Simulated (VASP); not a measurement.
```
VN
1.0
    0.00000     2.05305     2.05305
    2.05305     0.00000     2.05305
    2.05305     2.05305     0.00000
V N
1 1
Cartesian
  0.00000   0.00000   0.00000
  2.05305   2.05305   2.05305
```

Computed with r2SCAN meta-GGA, VASP's PBE PAW potentials (set 64) (plane waves; VASP). Settings: 520 eV cut-off, 17×17×17 Γ-centred mesh, tetrahedra with Blöchl corrections, potentials V_sv N.

Problem. Estimate the energy per atom (σ→0), band gap (over mesh and band path) with the smallest direct gap where there is one.

Solution. 
```
Item                                                                  Result
----------------------------------  ----------------------------------------
band gap (over mesh and band path)  none (metal, semimetal or under 0.01 eV)
energy per atom (σ→0)                                        -12.801 eV/atom
```

The absolute energy has meaning only against runs of the same code, potentials and settings.

The structure comes from a computed database's VN entry (Fm-3m); how it stands against other phases isn't given here. It was relaxed first. The run is not spin-polarised, so no magnetic state was tried. VASP warned that the highest band is occupied, so more bands are needed.
